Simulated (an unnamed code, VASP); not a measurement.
# AlInP2: VASP beside the unnamed code, part 2 of 2

Wanted: the spread between two codes on one cell, functional and k mesh. Of the first pair: The structure shown is the start of the unnamed-code relaxation below; VASP solves that cell, so the two are compared at the walk's first step.

VASP 6.6.1 and the unnamed code.

So far: The starting structure; the unnamed code: relaxation, LDA.

### 3. VASP: single point, LDA, start cell, pair 1

Level of this step: LDA; plane waves and PAW (Al, P, In_d) (VASP).

The same cell, functional (in two slightly different forms), mesh and smearing now go to VASP, with its own data sets.

Lines of VASP's logs that name or quote its potential files are left out.

The input, INCAR:

```
SYSTEM = AlInP2
PREC = Accurate
ENCUT = 400
EDIFF = 1E-06
NELM = 120
ISMEAR = -1
SIGMA = 0.02
LREAL = .FALSE.
ALGO = Normal
GGA = PW92
NBANDS = 68
LORBIT = 11
LWAVE = .FALSE.
LCHARG = .FALSE.
ISIF = 2
LASPH = .TRUE.
GGA_COMPAT = .FALSE.
EFERMI = MIDGAP
KPAR = 4
```

The input, POSCAR:

```
AlInP2
1.0
    3.9269180000      0.0000000000      0.0000000000
    0.0000000000      3.9269180000      0.0000000000
    0.0000000000      0.0000000000     23.0750000000
Al P In
4 8 4
Direct
    0.0000000000      0.0000000000      0.0000000000
    0.5000000000      0.5000000000      0.1156717226
    0.0000000000      0.0000000000      0.2313434453
    0.5000000000      0.5000000000      0.3470151679
    0.5000000000      0.0000000000      0.0578358397
    0.0000000000      0.5000000000      0.1735076056
    0.5000000000      0.0000000000      0.2891792849
    0.0000000000      0.5000000000      0.4048510509
    0.5000000000      0.0000000000      0.5298510509
    0.0000000000      0.5000000000      0.6641792849
    0.5000000000      0.0000000000      0.7985076056
    0.0000000000      0.5000000000      0.9328358397
    0.0000000000      0.0000000000      0.4626868906
    0.5000000000      0.5000000000      0.5970151679
    0.0000000000      0.0000000000      0.7313434453
    0.5000000000      0.5000000000      0.8656717226
```

The input, KPOINTS:

```
Automatic mesh
0
Gamma
6 6 1
0 0 0
```

The projector-augmented-wave data sets are Al, P and In_d (LDA family, release 64).

Started as:

```sh
$ mpirun -np 4 vasp_std
```

Numbers of over 12 decimals in the logs are rounded to 6 here.

The program printed:

```text
[banner, memory and clock lines left out]
running    4 mpi-ranks, on    1 nodes
 distrk:  each k-point on    1 cores,    4 groups
 distr:  one band on    1 cores,    1 groups

 POSCAR found type information on POSCAR AlP In
 POSCAR found :  3 types and      16 ions
|                                                                             |
|               ----> ADVICE to this user running VASP <----                  |
|                                                                             |
|     You enforced a specific xc type in the INCAR file but a different       |
|     [... a line on the potential file left out ...]
|     I HOPE YOU KNOW WHAT YOU ARE DOING!                                     |
|                                                                             |

 LDA part: xc-table for (Slater(with rela. corr.)+PW92), standard interpolation
 POSCAR, INCAR and KPOINTS ok, starting setup
 FFT: planning ... GRIDC
 FFT: planning ... GRID_SOFT
 FFT: planning ... GRID
 WAVECAR not read
 entering main loop
       N       E                     dE             d eps       ncg     rms          rms(c)
DAV:   1     0.805386894038E+03    0.80539E+03   -0.36964E+04  2176   0.128E+03
DAV:   2     0.431446816057E+02   -0.76224E+03   -0.72666E+03  2248   0.340E+02
DAV:   3    -0.787732253830E+02   -0.12192E+03   -0.11641E+03  2648   0.157E+02
DAV:   4    -0.867932481405E+02   -0.80200E+01   -0.79492E+01  2744   0.387E+01
DAV:   5    -0.872042755446E+02   -0.41103E+00   -0.41043E+00  3344   0.873E+00    0.165E+01
DAV:   6    -0.840277161541E+02    0.31766E+01   -0.60704E+00  3048   0.168E+01    0.951E+00
DAV:   7    -0.836373029543E+02    0.39041E+00   -0.31445E+00  3368   0.629E+00    0.286E+00
DAV:   8    -0.835778790915E+02    0.59424E-01   -0.56100E-01  3152   0.450E+00    0.190E+00
DAV:   9    -0.835774588650E+02    0.42023E-03   -0.48289E-02  3080   0.203E+00    0.681E-01
DAV:  10    -0.835752573780E+02    0.22015E-02   -0.93138E-03  3232   0.831E-01    0.193E-01
DAV:  11    -0.835752558457E+02    0.15324E-05   -0.11169E-03  3016   0.139E-01    0.160E-01
DAV:  12    -0.835752082366E+02    0.47609E-04   -0.15951E-04  3248   0.468E-02    0.124E-01
DAV:  13    -0.835751865758E+02    0.21661E-04   -0.78695E-05  2852   0.315E-02    0.880E-02
DAV:  14    -0.835751861174E+02    0.45839E-06   -0.16945E-05  3312   0.265E-02    0.127E-02
DAV:  15    -0.835751862683E+02   -0.15086E-06   -0.82008E-07  1512   0.521E-03
   1 F= -.83575186E+02 E0= -.83575186E+02  d E =-.306172E-08
```

Parts of OUTCAR (step 3):

```text
ion  position               nearest neighbor table
   1  0.000  0.000  0.000-   5 2.37   5 2.37  12 2.50  12 2.50
   2  0.500  0.500  0.116-   5 2.37   5 2.37   6 2.37   6 2.37
   3  0.000  0.000  0.231-   7 2.37   7 2.37   6 2.37   6 2.37
   4  0.500  0.500  0.347-   7 2.37   7 2.37   8 2.37   8 2.37
   5  0.500  0.000  0.058-   1 2.37   1 2.37   2 2.37   2 2.37
   6  0.000  0.500  0.174-   3 2.37   3 2.37   2 2.37   2 2.37
   7  0.500  0.000  0.289-   3 2.37   3 2.37   4 2.37   4 2.37
   8  0.000  0.500  0.405-  13 2.37  13 2.37   4 2.37   4 2.37
   9  0.500  0.000  0.530-  14 2.50  14 2.50  13 2.50  13 2.50
  10  0.000  0.500  0.664-  14 2.50  14 2.50  15 2.50  15 2.50
  11  0.500  0.000  0.799-  16 2.50  16 2.50  15 2.50  15 2.50
  12  0.000  0.500  0.933-  16 2.50  16 2.50   1 2.50   1 2.50
  13  0.000  0.000  0.463-   8 2.37   8 2.37   9 2.50   9 2.50
  14  0.500  0.500  0.597-   9 2.50   9 2.50  10 2.50  10 2.50
  15  0.000  0.000  0.731-  11 2.50  11 2.50  10 2.50  10 2.50
  16  0.500  0.500  0.866-  11 2.50  11 2.50  12 2.50  12 2.50

  LATTYP: Found a simple tetragonal cell.
 ALAT       =     3.9269180000
 C/A-ratio  =     5.8761094578

 Subroutine GETGRP returns: Found  4 space group operations
 (whereof  4 operations were pure point group operations)

The static configuration has the point symmetry C_2v.

 Found     16 irreducible k-points:

   k-points           NKPTS =     16   k-points in BZ     NKDIM =     16   number of bands    NBANDS=     68

   dimension x,y,z NGX =    28 NGY =   28 NGZ =  160
   dimension x,y,z NGXF=    56 NGYF=   56 NGZF=  320

   ENCUT  =  400.0 eV  29.40 Ry    5.42 a.u.   6.40  6.40 37.63*2*pi/ulx,y,z

   NELECT =     104.0000    total number of electrons

 k-points in reciprocal lattice and weights: Automatic mesh
   0.00000000  0.00000000  0.00000000       0.028
   0.16666667  0.00000000  0.00000000       0.056
   0.00000000  0.16666667  0.00000000       0.056
   0.33333333  0.00000000  0.00000000       0.056
   0.00000000  0.33333333  0.00000000       0.056
   0.50000000  0.00000000  0.00000000       0.028
   0.00000000  0.50000000  0.00000000       0.028
   0.16666667  0.16666667  0.00000000       0.111
   0.33333333  0.16666667  0.00000000       0.111
[...]
-0.33333333  0.50000000  0.00000000       0.056
   0.50000000  0.50000000  0.00000000       0.028

 average (electrostatic) potential at core
       1 -73.2194       2 -73.2654       3 -73.2619       4 -73.2491       5 -83.7359
       6 -83.7144       7 -83.7076       8 -83.8737       9 -83.5887      10 -83.5841
      11 -83.5824      12 -83.4730      13 -95.1460      14 -94.8800      15 -94.8739
      16 -94.8686

 E-fermi :   5.7883

 k-point     1 :       0.0000    0.0000    0.0000
  band No.  band energies     occupation
    ...
     48       4.8171      2.00000
     49       4.8519      2.00000
     50       4.8677      2.00000
     51       5.4334      2.00000
     52       5.4475      2.00000
     53       6.1161      0.00000
     54       6.5755      0.00000
     55       6.7064      0.00000
     56       7.0179      0.00000
     57       7.0883      0.00000
    ...

 k-point     2 :       0.1667    0.0000    0.0000
  band No.  band energies     occupation
    ...
     48       4.4093      2.00000
     49       4.6194      2.00000
     50       4.6629      2.00000
     51       4.8535      2.00000
     52       5.3942      2.00000
     53       6.6010      0.00000
     54       7.2179      0.00000
     55       7.4083      0.00000
     56       7.6253      0.00000
     57       7.8468      0.00000
    ...

 k-point     3 :       0.0000    0.1667    0.0000
  band No.  band energies     occupation
    ...
     48       4.3957      2.00000
     49       4.6090      2.00000
     50       4.6869      2.00000
     51       4.8899      2.00000
     52       5.4090      2.00000
     53       6.5634      0.00000
     54       7.1291      0.00000
     55       7.4168      0.00000
     56       7.5848      0.00000
     57       7.8994      0.00000
    ...

  Total        1.9015627      3.8838192     -2.6759687      0.0000000      0.0000000      0.0000000
  in kB        8.5620123     17.4873584    -12.0488678      0.0000000      0.0000000      0.0000000
  external PRESSURE =       4.6668343 kB  Pullay stress =       0.0000000 kB

  energy-cutoff  :      400.00
  volume of cell :      355.83
      direct lattice vectors                 reciprocal lattice vectors
     3.926918000  0.000000000  0.000000000     0.254652631  0.000000000  0.000000000
     0.000000000  3.926918000  0.000000000     0.000000000  0.254652631  0.000000000
     0.000000000  0.000000000 23.075000000     0.000000000  0.000000000  0.043336945

 POSITION                                       TOTAL-FORCE (eV/Angst)
 -----------------------------------------------------------------------------------
      0.00000      0.00000      0.00000         0.000000      0.000000     -1.462236
      1.96346      1.96346      2.66912         0.000000      0.000000      0.012533
      0.00000      0.00000      5.33825         0.000000      0.000000      0.004968
      1.96346      1.96346      8.00737         0.000000      0.000000     -0.051930
      1.96346      0.00000      1.33456         0.000000      0.000000     -0.054205
      0.00000      1.96346      4.00369         0.000000      0.000000     -0.006297
      1.96346      0.00000      6.67281         0.000000      0.000000      0.017411
      0.00000      1.96346      9.34194         0.000000      0.000000     -1.714301
      1.96346      0.00000     12.22631         0.000000      0.000000      0.113994
      0.00000      1.96346     15.32594         0.000000      0.000000     -0.001534
      1.96346      0.00000     18.42556         0.000000      0.000000      0.002309
      0.00000      1.96346     21.52519         0.000000      0.000000      1.351404
      0.00000      0.00000     10.67650         0.000000      0.000000      1.728981
      1.96346      1.96346     13.77612         0.000000      0.000000     -0.005816
      0.00000      0.00000     16.87575         0.000000      0.000000      0.003626
      1.96346      1.96346     19.97537         0.000000      0.000000      0.061095
 -----------------------------------------------------------------------------------
    total drift:                                0.000000      0.000000     -0.000456

  FREE ENERGIE OF THE ION-ELECTRON SYSTEM (eV)
  ---------------------------------------------------
  free  energy   TOTEN  =       -83.5751862683 eV

  energy  without entropy=      -83.5751862652  energy(sigma->0) =      -83.57518627

 total charge
# of ion       s       p       d       tot
------------------------------------------
    1        0.401   0.358   0.000   0.760
    2        0.403   0.387   0.000   0.790
    3        0.403   0.388   0.000   0.790
    4        0.404   0.387   0.000   0.791
    5        1.016   1.581   0.000   2.597
    6        1.015   1.585   0.000   2.600
    7        1.015   1.585   0.000   2.601
    8        1.020   1.595   0.000   2.616
    9        1.030   1.517   0.000   2.548
   10        1.032   1.512   0.000   2.544
   11        1.032   1.512   0.000   2.544
   12        1.026   1.503   0.000   2.529
   13        0.859   0.928   9.917  11.704
   14        0.848   0.829   9.904  11.582
   15        0.849   0.828   9.904  11.581
   16        0.847   0.828   9.903  11.578
--------------------------------------------------
tot         13.202  17.324  39.629  70.154

[... 3 further parts left out ...]
```

The run ends at a pressure of 0.47 GPa, with forces up to 1.7 eV/Å.

### 4. Comparison

Known differences besides the potentials themselves: the cutoff is 420 eV in the unnamed code and 400 eV in VASP; VASP's log shows a relativistic correction to its local exchange, the unnamed code's none. Total energies have different zeros and are not compared.

Forces on 8 of the 16 atoms, those with the largest forces and the largest differences (eV/Å; atoms numbered as in POSCAR):

```
atom       unnamed x, y, z          VASP x, y, z
 Al1  0.000, 0.000, -1.463  0.000, 0.000, -1.462
 Al4  0.000, 0.000, -0.050  0.000, 0.000, -0.052
  P5  0.000, 0.000, -0.054  0.000, 0.000, -0.054
  P8  0.000, 0.000, -1.719  0.000, 0.000, -1.714
  P9   0.000, 0.000, 0.113   0.000, 0.000, 0.114
 P12   0.000, 0.000, 1.350   0.000, 0.000, 1.351
In13   0.000, 0.000, 1.734   0.000, 0.000, 1.729
In16   0.000, 0.000, 0.060   0.000, 0.000, 0.061
```

The forces differ by 1.1 meV/Å r.m.s., which is 0.2 % of the r.m.s. force of 0.455 eV/Å (both taken over all components).

### 5. The unnamed code: relaxation, LDA

This run makes the geometry at which the two programs are then compared. The cell compared in this pair holds 352.05 Å³, against 355.83 Å³ for the pair before.

The structure compared here is the end of the unnamed-code relaxation.

This is the run of step 2 again, met here at its other cell.

### 6. VASP: single point, LDA, cell relaxed in part, pair 2

The same cell, functional (in two slightly different forms), mesh and smearing now go to VASP, with its own data sets.

INCAR: that of step 3 with these lines changed.

```diff
@@ -2,3 +2,3 @@
 PREC = Accurate
-ENCUT = 400
+ENCUT = 500
 EDIFF = 1E-06
```

The input, POSCAR:

```
AlInP2
1.0
    3.9269175093      0.0000000000      0.0000000000
    0.0000000000      3.9269175093      0.0000000000
    0.0000000000      0.0000000000     22.8299310934
Al P In
4 8 4
Direct
    0.0000000000      0.0000000000      0.9946062131
    0.5000000000      0.5000000000      0.1107683254
    0.0000000000      0.0000000000      0.2269127563
    0.5000000000      0.5000000000      0.3430805399
    0.5000000000      0.0000000000      0.0526888087
    0.0000000000      0.5000000000      0.1688419697
    0.5000000000      0.0000000000      0.2849945818
    0.0000000000      0.5000000000      0.4001661033
    0.5000000000      0.0000000000      0.5348056649
    0.0000000000      0.5000000000      0.6688452482
    0.5000000000      0.0000000000      0.8028849512
    0.0000000000      0.5000000000      0.9375241740
    0.0000000000      0.0000000000      0.4678543847
    0.5000000000      0.5000000000      0.6018214593
    0.0000000000      0.0000000000      0.7358673776
    0.5000000000      0.5000000000      0.8698325666
```

KPOINTS is that of step 3.

Started as:

```sh
$ mpirun -np 4 vasp_std
```

The program printed:

```text
[banner, memory and clock lines left out]
running    4 mpi-ranks, on    1 nodes
[...]
[... a notice as in an earlier step ...]

 LDA part: xc-table for (Slater(with rela. corr.)+PW92), standard interpolation
 POSCAR, INCAR and KPOINTS ok, starting setup
[...]
entering main loop
       N       E                     dE             d eps       ncg     rms          rms(c)
DAV:   1     0.888646178409E+03    0.88865E+03   -0.41917E+04  1360   0.151E+03
DAV:   2     0.637534350830E+02   -0.82489E+03   -0.78886E+03  1360   0.378E+02
DAV:   3    -0.772581947112E+02   -0.14101E+03   -0.13422E+03  1628   0.170E+02
DAV:   4    -0.871773679823E+02   -0.99192E+01   -0.98206E+01  1696   0.432E+01
[...]
DAV:  21    -0.839619841987E+02    0.15987E-04   -0.10574E-07  1016   0.696E-03    0.565E-04
DAV:  22    -0.839619807836E+02    0.34150E-05   -0.16153E-07   784   0.228E-03    0.117E-03
DAV:  23    -0.839619806499E+02    0.13376E-06   -0.63284E-08   772   0.143E-03
   1 F= -.83961981E+02 E0= -.83961981E+02  d E =-.264911E-11
```

From OUTCAR (step 6):

```text
  Total        3.4100894      3.4100894      0.0034628      0.0000000      0.0000000      0.0000000
  in kB       15.5191591     15.5191591      0.0157592      0.0000000      0.0000000      0.0000000
  external PRESSURE =      10.3513591 kB  Pullay stress =       0.0000000 kB

 POSITION                                       TOTAL-FORCE (eV/Angst)
 -----------------------------------------------------------------------------------
      0.00000      0.00000     22.70679         0.000000      0.000000      0.001600
      1.96346      1.96346      2.52883         0.000000      0.000000      0.000844
      0.00000      0.00000      5.18040         0.000000      0.000000     -0.000844
      1.96346      1.96346      7.83251         0.000000      0.000000     -0.001600
      1.96346      0.00000      1.20288         0.000000      0.000000     -0.000640
      0.00000      1.96346      3.85465         0.000000      0.000000     -0.000000
      1.96346      0.00000      6.50641         0.000000      0.000000      0.000640
      0.00000      1.96346      9.13576         0.000000      0.000000      0.001535
      1.96346      0.00000     12.20958         0.000000      0.000000      0.001135
      0.00000      1.96346     15.26969         0.000000      0.000000     -0.000000
      1.96346      0.00000     18.32981         0.000000      0.000000     -0.001135
      0.00000      1.96346     21.40361         0.000000      0.000000     -0.001535
      0.00000      0.00000     10.68108         0.000000      0.000000     -0.001090
      1.96346      1.96346     13.73954         0.000000      0.000000     -0.000857
      0.00000      0.00000     16.79980         0.000000      0.000000      0.000857
      1.96346      1.96346     19.85822         0.000000      0.000000      0.001090
 -----------------------------------------------------------------------------------
    total drift:                                0.000000     -0.000000     -0.065248

  FREE ENERGIE OF THE ION-ELECTRON SYSTEM (eV)
  ---------------------------------------------------
  free  energy   TOTEN  =       -83.9619806499 eV

  energy  without entropy=      -83.9619806499  energy(sigma->0) =      -83.96198065

[... 3 further parts left out ...]
[key lines of the parts left out:]
E-fermi :   5.8492
```

The run ends at a pressure of 1.04 GPa, with forces up to 0.0016 eV/Å.

### 7. Differences

What differs besides the data sets and the points named for the pairs above, as far as they apply: the cutoff is 420 eV in the unnamed code and 500 eV in VASP; the unnamed code's pressure holds a Pulay correction, VASP's none. Total energies have different zeros and are not compared.

Compared:

```csv
quantity,unnamed code,VASP,difference
pressure (GPa),1.03,1.04,0.00
gap on the k mesh (eV),0.971,0.971,0.000
```

A gap on the mesh is an upper bound, since the band edges may lie between its points.

### 8. Results

```json
{
  "r.m.s. force difference (single point, LDA, start cell, pair 1)": "0.25 % of the r.m.s. force",
  "difference in gap on the k mesh (single point, LDA, cell relaxed in part, pair 2)": "-5.0e-4 eV"
}
```

The r.m.s. force difference is 0.25 % of the r.m.s. force (single point, LDA, start cell, pair 1), within the 3 % picked in this series as the mark of a large difference. How closely two codes agree says nothing of how well the functional describes the real material.

[Lines on the potential files, build, host, timing and source positions are cut from VASP's logs without a mark.]

[Logs are printed without paths, hosts, clocks, repeated set-up lines and the standing remarks that a program may print on its own settings, such as how far it seeks lower states.]

[Hosts, paths, dates, database ids (printed as entryN), source tags and the programs' standing remarks are cut or masked in the printed files.]

[VASP runs that did not converge can be left out without a line of their own.]
